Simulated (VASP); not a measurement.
# Si (R-3m) in VASP: a series of runs

Si is run at these levels: PBEsol; tasks: single point.

Everything below comes from runs of VASP 6.6.1. Logs are shortened: lines on timing, memory, paths and dates and some standing lists are left out, and cuts for length are marked.

### Step 1. The cell of the first run

Symmetry: R-3m, No. 166, trigonal system. The conventional cell has a = 3.828 Å, b = 3.828 Å, c = 9.600 Å, α = 90.00°, β = 90.00°, γ = 120.00°. Si (site symmetry 3m) has 4 Si at 2.36 to 2.38 Å within 3.1 Å.

### Step 2. Single point, PBEsol

The input, INCAR:

```
PREC = Accurate
ENCUT = 500
EDIFF = 1E-6
ISMEAR = 0
SIGMA = 0.01
LREAL = F
LASPH = T
NELM = 120
ALGO = Normal
ISIF = 2
LWAVE = F
LCHARG = F
GGA = PS
NBANDS = 11
GGA_COMPAT = F
```

The input, KPOINTS:

```
Automatic mesh
0
Gamma
  6 6 6
```

The input, POSCAR:

```
Si
1.0
    0.0427521945      2.7497909417      2.7497909417
    2.7497909417      0.0427521945      2.7497909417
    2.7497909417      2.7497909417      0.0427521945
Si
2
Direct
    0.0009674412      0.0009674412      0.0009674412
    0.2490325588      0.2490325588      0.2490325588
```

Potentials or basis: VASP PAW PBE potentials, release 64 (Si).

The run is started by

```
$ cat potpaw_PBE.64/Si/POTCAR > POTCAR
$ mpirun -np 1 vasp_std > vasp.out
```

OUTCAR:

```text
PREC = Accurate
   ENCUT = 500
   EDIFF = 1E-6
   ISMEAR = 0
   LREAL = F
   LASPH = T
   NELM = 120
   ISIF = 2
   GGA = PS

 ion  position               nearest neighbor table
   1  0.001  0.001  0.001-   2 2.36   2 2.36   2 2.36   2 2.38
   2  0.249  0.249  0.249-   1 2.36   1 2.36   1 2.36   1 2.38

  LATTYP: Found a trigonal (rhomboedric) cell.
 ALAT       =     3.8890266387
 COS(alpha) =     0.5154851322

  Lattice vectors:

 A1 = (   0.0427521945,   2.7497909417,   2.7497909417)
 A2 = (   2.7497909417,   0.0427521945,   2.7497909417)
 A3 = (   2.7497909417,   2.7497909417,   0.0427521945)

Analysis of symmetry for initial positions (statically):
=====================================================================
 Subroutine PRICEL returns:
 Original cell was already a primitive cell.

 Routine SETGRP: Setting up the symmetry group for a
 trigonal (rhombohedral) supercell.

 Subroutine GETGRP returns: Found 12 space group operations
 (whereof  6 operations were pure point group operations)
 out of a pool of 12 trial point group operations.

The static configuration has the point symmetry C_3v.
 The point group associated with its full space group is D_3d.

Analysis of symmetry for dynamics (positions and initial velocities):
=====================================================================
 Subroutine PRICEL returns:
 Original cell was already a primitive cell.

 Routine SETGRP: Setting up the symmetry group for a
 trigonal (rhombohedral) supercell.

 Subroutine GETGRP returns: Found 12 space group operations
 (whereof  6 operations were pure point group operations)
 out of a pool of 12 trial point group operations.

The dynamic configuration has the point symmetry C_3v.
 The point group associated with its full space group is D_3d.

 Subroutine INISYM returns: Found 12 space group operations
 (whereof  6 operations are pure point group operations),
 and found     1 'primitive' translations

----------------------------------------------------------------------------------------

                                     Primitive cell

  volume of cell :      40.6145

  direct lattice vectors                    reciprocal lattice vectors
     0.042752195  2.749790942  2.749790942    -0.186128432  0.183278915  0.183278915
     2.749790942  0.042752195  2.749790942     0.183278915 -0.186128432  0.183278915
     2.749790942  2.749790942  0.042752195     0.183278915  0.183278915 -0.186128432

  length of vectors
     3.889026639  3.889026639  3.889026639     0.319102044  0.319102044  0.319102044

  position of ions in fractional coordinates (direct lattice)
     0.000967441  0.000967441  0.000967441
     0.249032559  0.249032559  0.249032559

  ion indices of the primitive-cell ions
   primitive index   ion index
                 1           1
                 2           2

----------------------------------------------------------------------------------------

 KPOINTS: Automatic mesh

Automatic generation of k-mesh.
 Grid dimensions read from file:
 generate k-points for:    6    6    6

 Generating k-lattice:

  Cartesian coordinates                     Fractional coordinates (reciprocal lattice)
    -0.031021405  0.030546486  0.030546486     0.166666667  0.000000000 -0.000000000
     0.030546486 -0.031021405  0.030546486     0.000000000  0.166666667 -0.000000000
     0.030546486  0.030546486 -0.031021405     0.000000000  0.000000000  0.166666667

  Length of vectors
     0.053183674  0.053183674  0.053183674

  Shift w.r.t. Gamma in fractional coordinates (k-lattice)
     0.000000000  0.000000000  0.000000000

 Subroutine IBZKPT returns following result:
 ===========================================

 Found     32 irreducible k-points:

 Following reciprocal coordinates:
            Coordinates               Weight
  0.000000  0.000000  0.000000      1.000000
  0.166667  0.000000  0.000000      6.000000
  0.333333 -0.000000 -0.000000      6.000000
  0.500000  0.000000  0.000000      3.000000
  0.166667  0.166667 -0.000000      6.000000
  0.333333  0.166667 -0.000000     12.000000
[... 16 lines left out ...]
  0.500000  0.500000  0.166667      6.000000
 -0.333333  0.500000  0.166667     12.000000
 [... further k-points ...]
   k-points           NKPTS =     32   k-points in BZ     NKDIM =     32   number of bands    NBANDS=     11
   number of dos      NEDOS =    301   number of ions     NIONS =      2
   total plane-waves  NPLWV =  21952
   dimension x,y,z NGX =    28 NGY =   28 NGZ =   28
   dimension x,y,z NGXF=    56 NGYF=   56 NGZF=   56
   ions per type =               2
   NGX,Y,Z   is equivalent  to a cutoff of  11.97, 11.97, 11.97 a.u.
   NGXF,Y,Z  is equivalent  to a cutoff of  23.94, 23.94, 23.94 a.u.
 SYSTEM =  unknown system
   PREC   = accura    normal or accurate (medium, high low for compatibility)
   ISTART =      0    job   : 0-new  1-cont  2-samecut
   ICHARG =      2    charge: 1-file 2-atom 10-const
   ISPIN  =      1    spin polarized calculation?
   LNONCOLLINEAR =      F non collinear calculations
   LSORBIT =      F    spin-orbit coupling
   LASPH  =      T    aspherical Exc in radial PAW
   ENCUT  =  500.0 eV  36.75 Ry    6.06 a.u.   7.09  7.09  7.09*2*pi/ulx,y,z
   NELM   =    120;   NELMIN=  2; NELMDL= -5     # of ELM steps
   EDIFF  = 0.1E-05   stopping-criterion for ELM
   LREAL  =      F    real-space projection
   EDIFFG = 0.1E-04   stopping-criterion for IOM
   NSW    =      0    number of steps for IOM
   IBRION =     -1    ionic relax: 0-MD 1-quasi-New 2-CG
   NFREE  =      0    steps in history (QN), initial steepest desc. (CG)
   ISIF   =      2    stress and relaxation
   ISYM   =      2    0-nonsym 1-usesym 2-fastsym
   POTIM  = 0.5000    time-step for ionic-motion
   TEBEG  =    0.0;   TEEND  =   0.0 temperature during run
   PSTRESS=    0.0 pullay stress
   NELECT =       8.0000    total number of electrons
   NUPDOWN=      -1.0000    fix difference up-down
   EMIN   =  10.00;   EMAX   =-10.00  energy-range for DOS
   EFERMI =   0.00;   METHOD = LEGACY
   ISMEAR =     0;   SIGMA  =   0.01  broadening in eV -4-tet -1-fermi 0-gaus
   EFERMI_NEDOS =   21; number of points for ismear=-14 and -15
   IALGO  =     38    algorithm
   IMIX   =      4    mixing-type and parameters
     AMIX     =   0.40;   BMIX     =  1.00
     AMIX_MAG =   1.60;   BMIX_MAG =  1.00
  volume/ion in A,a.u.               =      20.31       137.04
  Fermi-wavevector in a.u.,A,eV,Ry     =   0.952528  1.800016 12.344689  0.907309
  Thomas-Fermi vector in A             =   2.081099
   LORBIT       =      0    0 simple, 1 ext, 2 COOP (PROOUT), +10 PAW based schemes
   GGA     = PS    functional components
   LHFCALC =     F    Hartree Fock is set to
   AEXX    =    0.0000 exact exchange contribution
   IVDW    =     0    specifies the selected vdW correction
   LEPSILON=     F    determine dielectric tensor
   LRPA    =     F    only Hartree local field effects (RPA)
 non-spin polarized calculation
 Gauss-broadening in eV      SIGMA  =   0.01
  energy-cutoff  :      500.00
  volume of cell :       40.61
 maximum number of plane-waves:      1038
   NGX = 15   NGY = 15   NGZ = 15

 number of electron       8.0000000 magnetization

 Free energy of the ion-electron system (eV)
  ---------------------------------------------------
  ext. energy  EPLUGINS =         0.00000000
  ---------------------------------------------------
  free energy    TOTEN  =       -11.45949177 eV

  energy without entropy =      -11.45949177  energy(sigma->0) =      -11.45949177

 E-fermi :   5.8425     XC(G=0):  -9.4958

 val. band max:        5.7292351532   @ k =   0.0000   0.0000   0.0000
 cond. band min:       6.1554555399   @ k =   0.5000   0.5000   0.0000
 fundamental gap:      0.4262203867
 Fermi energy:         5.8425271256

 k-point     1 :       0.0000    0.0000    0.0000
  band No.  band energies     occupation
      1      -6.2391      2.00000
      2       5.5119      2.00000
      3       5.7292      2.00000
      4       5.7292      2.00000
      5       7.9090      0.00000
      6       8.2540      0.00000
      7       8.2540      0.00000
      8       8.9007      0.00000
      9      13.3126      0.00000
     10      13.3361      0.00000
     11      13.3361      0.00000

 k-point     2 :       0.1667    0.0000    0.0000
  band No.  band energies     occupation
      1      -5.8763      2.00000
      2       3.3265      2.00000
      3       5.0914      2.00000
      4       5.2549      2.00000
      5       7.8218      0.00000
      6       8.6865      0.00000
      7       8.9025      0.00000
      8      11.0020      0.00000
      9      12.6046      0.00000
     10      12.7166      0.00000
     11      14.4840      0.00000

 k-point     3 :       0.3333   -0.0000   -0.0000
  band No.  band energies     occupation
      1      -4.8538      2.00000
      2       0.3689      2.00000
      3       4.5613      2.00000
      4       4.6801      2.00000
      5       7.2181      0.00000
      6       9.0032      0.00000
      7       9.1485      0.00000
      8      13.1514      0.00000
      9      13.5016      0.00000
     10      13.7113      0.00000
     11      14.5696      0.00000

 k-point     4 :       0.5000    0.0000    0.0000
  band No.  band energies     occupation
      1      -3.8838      2.00000
      2      -1.2816      2.00000
      3       4.3741      2.00000
      4       4.4728      2.00000
      5       6.9856      0.00000
      6       8.8321      0.00000
      7       8.9673      0.00000
      8      13.0854      0.00000
      9      15.9662      0.00000
     10      16.3299      0.00000
     11      16.3635      0.00000
[... 239 lines left out ...]
 k-point    22 :      -0.1667    0.3333    0.1667
  band No.  band energies     occupation
      1      -3.9340      2.00000
      2       0.0176      2.00000
      3       2.0975      2.00000
      4       3.3411      2.00000
      5       8.3568      0.00000
      6       9.2388      0.00000
      7       9.6641      0.00000
      8      12.5525      0.00000
      9      14.4528      0.00000
     10      15.6479      0.00000
     11      18.5671      0.00000

 k-point    23 :       0.5000    0.5000    0.1667
  band No.  band energies     occupation
      1      -3.2467      2.00000
      2      -0.8636      2.00000
      3       1.9738      2.00000
      4       3.2190      2.00000
      5       6.7271      0.00000
      6       8.1778      0.00000
      7      13.1388      0.00000
      8      13.2438      0.00000
      9      15.9500      0.00000
     10      16.0608      0.00000
     11      17.7399      0.00000

 k-point    24 :      -0.3333    0.5000    0.1667
  band No.  band energies     occupation
      1      -2.0627      2.00000
      2      -1.9527      2.00000
      3       1.9671      2.00000
      4       2.0630      2.00000
      5       8.1583      0.00000
      6       8.4636      0.00000
      7      12.1037      0.00000
      8      12.5024      0.00000
      9      16.0639      0.00000
     10      16.0830      0.00000
     11      18.3921      0.00000

 [... further k-points ...]
[... 5 lines left out ...]
  --------------------------------------------------------------------------------------
  -------------------------------------------------------------------------------------
  Total       -0.2473739     -0.2473739     -0.2473739     -0.2934193     -0.2934193     -0.2934193
  in kB       -9.7584929     -9.7584929     -9.7584929    -11.5749085    -11.5749085    -11.5749085
  external PRESSURE =      -9.7584929 kB  Pullay stress =       0.0000000 kB

 VOLUME and BASIS-vectors are now :
 -----------------------------------------------------------------------------
  energy-cutoff  :      500.00
  volume of cell :       40.61
      direct lattice vectors                 reciprocal lattice vectors
     0.042752195  2.749790942  2.749790942    -0.186128432  0.183278915  0.183278915
     2.749790942  0.042752195  2.749790942     0.183278915 -0.186128432  0.183278915
     2.749790942  2.749790942  0.042752195     0.183278915  0.183278915 -0.186128432

 POSITION                                       TOTAL-FORCE (eV/Angst)
 -----------------------------------------------------------------------------------
      0.00536      0.00536      0.00536        -0.001240     -0.001240     -0.001240
      1.38022      1.38022      1.38022         0.001240      0.001240      0.001240
 -----------------------------------------------------------------------------------
    total drift:                               -0.000000     -0.000000     -0.000000

  FREE ENERGIE OF THE ION-ELECTRON SYSTEM (eV)
  ---------------------------------------------------
  free  energy   TOTEN  =       -11.4594917713 eV

  energy  without entropy=      -11.4594917713  energy(sigma->0) =      -11.45949177
```

Run time: 4.6 s. Hardware: 1 thread of Intel Xeon 6975P-C (Granite Rapids), shared host; peak memory 0.14 GiB.

What came out:

```
Free energy            : -11.4595 eV
Pressure               : -1.0 GPa
Band gap on the k mesh : 0.43 eV, indirect (least direct gap 2.18 eV)
```

Forces in eV/Å, atoms in the order of the input:
```
Si  -0.001 -0.001 -0.001
Si   0.001  0.001  0.001
```

Caveat: the PAW data sets were made with another functional, which shifts forces and pressure a little. As with any semilocal functional, this PBEsol gap is likely too small.

### Step 3. Single point, PBEsol

The input, INCAR:

```
SYSTEM = Si
ALGO = Normal
EDIFF = 1E-6
ENCUT = 500
GGA = PS
GGA_COMPAT = .False.
ISIF = 2
ISMEAR = 0
LASPH = .True.
LCHARG = .True.
LELF = .True.
LREAL = .False.
LVHAR = .True.
LWAVE = .False.
NBANDS = 11
NELM = 120
PREC = Accurate
SIGMA = 0.01
```

The input, KPOINTS:

```
k-points
0
Gamma
  6 6 6
  0 0 0
```

POSCAR is that of step 2.

Potentials or basis: VASP PAW PBE potentials, release 64 (Si).

The run is started by

```
$ cat potpaw_PBE.64/Si/POTCAR > POTCAR
$ mpirun -np 1 vasp_std > vasp.out
```

OUTCAR:

```text
SYSTEM = Si
   EDIFF = 1E-6
   ENCUT = 500
   GGA = PS
   ISIF = 2
   ISMEAR = 0
   LASPH = .True.
   LREAL = .False.
   NELM = 120
   PREC = Accurate

 ion  position               nearest neighbor table
   1  0.001  0.001  0.001-   2 2.36   2 2.36   2 2.36   2 2.38
   2  0.249  0.249  0.249-   1 2.36   1 2.36   1 2.36   1 2.38

  LATTYP: Found a trigonal (rhomboedric) cell.
 ALAT       =     3.8890266387
 COS(alpha) =     0.5154851322

  Lattice vectors:

 A1 = (   0.0427521945,   2.7497909417,   2.7497909417)
 A2 = (   2.7497909417,   0.0427521945,   2.7497909417)
 A3 = (   2.7497909417,   2.7497909417,   0.0427521945)

Analysis of symmetry for initial positions (statically):
=====================================================================
 Subroutine PRICEL returns:
 Original cell was already a primitive cell.

 Routine SETGRP: Setting up the symmetry group for a
 trigonal (rhombohedral) supercell.

 Subroutine GETGRP returns: Found 12 space group operations
 (whereof  6 operations were pure point group operations)
 out of a pool of 12 trial point group operations.

The static configuration has the point symmetry C_3v.
 The point group associated with its full space group is D_3d.

Analysis of symmetry for dynamics (positions and initial velocities):
[... 165 lines left out ...]
 Fermi energy:         5.8425271256

 k-point     1 :       0.0000    0.0000    0.0000
  band No.  band energies     occupation
      1      -6.2391      2.00000
      2       5.5119      2.00000
      3       5.7292      2.00000
      4       5.7292      2.00000
      5       7.9090      0.00000
      6       8.2540      0.00000
      7       8.2540      0.00000
      8       8.9007      0.00000
      9      13.3126      0.00000
     10      13.3361      0.00000
     11      13.3361      0.00000
[... 309 lines left out ...]
 k-point    24 :      -0.3333    0.5000    0.1667
  band No.  band energies     occupation
      1      -2.0627      2.00000
      2      -1.9527      2.00000
      3       1.9671      2.00000
      4       2.0630      2.00000
      5       8.1583      0.00000
      6       8.4636      0.00000
      7      12.1037      0.00000
      8      12.5024      0.00000
      9      16.0639      0.00000
     10      16.0830      0.00000
     11      18.3921      0.00000

 [... further k-points ...]
[... 5 lines left out ...]
  --------------------------------------------------------------------------------------
  -------------------------------------------------------------------------------------
  Total       -0.2473739     -0.2473739     -0.2473739     -0.2934193     -0.2934193     -0.2934193
  in kB       -9.7584929     -9.7584929     -9.7584929    -11.5749085    -11.5749085    -11.5749085
  external PRESSURE =      -9.7584929 kB  Pullay stress =       0.0000000 kB

 VOLUME and BASIS-vectors are now :
 -----------------------------------------------------------------------------
  energy-cutoff  :      500.00
  volume of cell :       40.61
      direct lattice vectors                 reciprocal lattice vectors
     0.042752195  2.749790942  2.749790942    -0.186128432  0.183278915  0.183278915
     2.749790942  0.042752195  2.749790942     0.183278915 -0.186128432  0.183278915
     2.749790942  2.749790942  0.042752195     0.183278915  0.183278915 -0.186128432

 POSITION                                       TOTAL-FORCE (eV/Angst)
 -----------------------------------------------------------------------------------
      0.00536      0.00536      0.00536        -0.001240     -0.001240     -0.001240
      1.38022      1.38022      1.38022         0.001240      0.001240      0.001240
 -----------------------------------------------------------------------------------
    total drift:                               -0.000000     -0.000000     -0.000000

  FREE ENERGIE OF THE ION-ELECTRON SYSTEM (eV)
  ---------------------------------------------------
  free  energy   TOTEN  =       -11.4594917713 eV

  energy  without entropy=      -11.4594917713  energy(sigma->0) =      -11.45949177
```

stdout:

```text
POSCAR found type information on POSCAR Si
 POSCAR found :  1 types and       2 ions
 scaLAPACK will be used
 -----------------------------------------------------------------------------
|                                                                             |
|                                                                             |
|     You enforced a specific xc type in the INCAR file but a different       |
|     I HOPE YOU KNOW WHAT YOU ARE DOING!                                     |
|                                                                             |
 -----------------------------------------------------------------------------

 LDA part: xc-table for (Slater+PW92), standard interpolation
 POSCAR, INCAR and KPOINTS ok, starting setup
 FFT: planning ... GRIDC
 FFT: planning ... GRID_SOFT
 FFT: planning ... GRID
 WAVECAR not read
 entering main loop
```

It took 5.1 s on 1 thread of Intel Xeon 6975P-C (Granite Rapids), shared host; peak memory 0.15 GiB.

Results:

```
Free energy            : -11.4595 eV
Pressure               : -1.0 GPa
Band gap on the k mesh : 0.43 eV, indirect (least direct gap 2.18 eV)
```

Forces in eV/Å, atoms in the order of the input:
```
Si  -0.001 -0.001 -0.001
Si   0.001  0.001  0.001
```

Stress tensor (GPa, compression positive):
```
-0.98 -1.16 -1.16
-1.16 -0.98 -1.16
-1.16 -1.16 -0.98
```

Caveat: the PAW data sets were made with another functional, which shifts forces and pressure a little. A k mesh can miss the band edges.
